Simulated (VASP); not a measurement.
Level of theory: optB86b-vdW, VASP's PBE PAW potentials (set 64) (plane waves; VASP).

Input for VASP

**KPOINTS**
```
k-points along high-symmetry lines
12
Line-mode
Reciprocal
  0.000000   0.000000   0.000000 ! GAMMA
  0.500000   0.500000   0.500000 ! T

  0.500000   0.500000   0.500000 ! T
  0.812500   0.187500   0.500000 ! H_2

  0.500000  -0.187500   0.187500 ! H_0
  0.500000   0.000000  -0.000000 ! L

  0.500000   0.000000  -0.000000 ! L
  0.000000   0.000000   0.000000 ! GAMMA

  0.000000   0.000000   0.000000 ! GAMMA
  0.343750  -0.343750  -0.000000 ! S_0

  0.656250  -0.000000   0.343750 ! S_2
  0.500000   0.000000   0.500000 ! F

  0.500000   0.000000   0.500000 ! F
  0.000000   0.000000   0.000000 ! GAMMA
```

INCAR:
```
SYSTEM = FeO
PREC = Accurate
ENCUT = 520
EDIFF = 1E-7
NELM = 100
ALGO = Normal
LREAL = .FALSE.
LASPH = .TRUE.
ISMEAR = 0
SIGMA = 0.05
GGA = MK
PARAM1 = 0.1234
PARAM2 = 1.0
LUSE_VDW = .TRUE.
AGGAC = 0.0
LMAXMIX = 4
ISPIN = 2
MAGMOM = 3.3 -3.3 0.0 0.0
LORBIT = 11
LWAVE = .FALSE.
LCHARG = .FALSE.
ICHARG = 11
```

File POSCAR:
```
FeO
1
    4.4869452334     2.4904351840     2.4904351840
    2.4904351840     4.4869452334     2.4904351840
    2.4904351840     2.4904351840     4.4869452334
Fe O
2 2
Direct
  0.0000000000   0.0000000000   0.0000000000
  0.5000000000   0.5000000000   0.5000000000
  0.2500000000   0.2500000000   0.2500000000
  0.7500000000   0.7500000000   0.7500000000
```

POTCAR, in this order: Fe O (PBE.64 set). Program: vasp_std. Read from the step before: CHGCAR.

The run wrote:

**OSZICAR**
```
       N       E                     dE             d eps       ncg     rms          rms(c)
DAV:   1     0.231460709199E+03    0.23146E+03   -0.14357E+04  6088   0.195E+03
DAV:   2     0.893950742197E+01   -0.22252E+03   -0.21539E+03  6144   0.394E+02
DAV:   3    -0.195562124527E+02   -0.28496E+02   -0.26275E+02  8238   0.143E+02
DAV:   4    -0.211618407617E+02   -0.16056E+01   -0.15802E+01  7118   0.349E+01
DAV:   5    -0.212038116719E+02   -0.41971E-01   -0.41895E-01  7606   0.521E+00
DAV:   6    -0.212050950855E+02   -0.12834E-02   -0.12831E-02  7638   0.810E-01
DAV:   7    -0.212051246705E+02   -0.29585E-04   -0.29582E-04  7908   0.105E-01
DAV:   8    -0.212051255413E+02   -0.87083E-06   -0.87156E-06  7276   0.148E-02
DAV:   9    -0.212051255737E+02   -0.32425E-07   -0.31784E-07  4402   0.230E-03
   1 F= -.21205126E+02 E0= -.21201422E+02  d E =-.740733E-02  mag=    -0.0000
```

OUTCAR:
```



 magnetization (x)

# of ion       s       p       d       tot
------------------------------------------
    1        0.006  -0.008   3.327   3.325
    2       -0.006   0.008  -3.327  -3.325
    3        0.000   0.000   0.000   0.000
    4        0.000   0.000   0.000   0.000
--------------------------------------------------
tot          0.000   0.000   0.000   0.000
```
(Selected blocks of OUTCAR.)

**OUTCAR**
```
 val. band max:        6.3716383552   @ k =   0.2500  -0.2500   0.0000

 cond. band min:       6.3782076013   @ k =   0.6705   0.3295   0.5000



 spin component 1

 k-point     1 :       0.0000    0.0000    0.0000
  band No.  band energies     occupation
      1     -14.2211      1.00000
      2     -13.2605      1.00000
      3      -2.5354      1.00000
      4       1.0934      1.00000
      5       1.0934      1.00000
      6       2.0592      1.00000
      7       2.8864      1.00000
      8       3.3551      1.00000
      9       3.3551      1.00000
     10       3.3911      1.00000
     11       3.3911      1.00000
     12       4.4530      1.00000
     13       4.4530      1.00000
     14       5.8327      1.00000
     15       6.4613      0.00625
     16       6.4613      0.00624
     17       7.7772      0.00000
     18       8.2566      0.00000

 k-point     2 :       0.0455    0.0455    0.0455
  band No.  band energies     occupation
      1     -14.2168      1.00000
      2     -13.2662      1.00000
      3      -2.5195      1.00000
      4       1.0979      1.00000
      5       1.0979      1.00000
      6       1.9879      1.00000
      7       2.9292      1.00000
      8       3.3293      1.00000
      9       3.3293      1.00000
     10       3.3894      1.00000
     11       3.3894      1.00000
     12       4.4819      1.00000
     13       4.4819      1.00000
     14       5.8400      1.00000
     15       6.4604      0.00672
     16       6.4604      0.00671
     17       7.7992      0.00000
     18       8.2508      0.00000

 k-point     3 :       0.0909    0.0909    0.0909
  band No.  band energies     occupation
      1     -14.2040      1.00000
      2     -13.2831      1.00000
      3      -2.4720      1.00000
      4       1.1113      1.00000
      5       1.1113      1.00000
      6       1.8082      1.00000
      7       3.0252      1.00000
      8       3.2558      1.00000
...
```

The density is held fixed in this step, so its total energy and stress have no physical meaning.

The compound is FeO in the rock salt, AFM-II order structure. It was relaxed first, which changed the volume by -7 %.
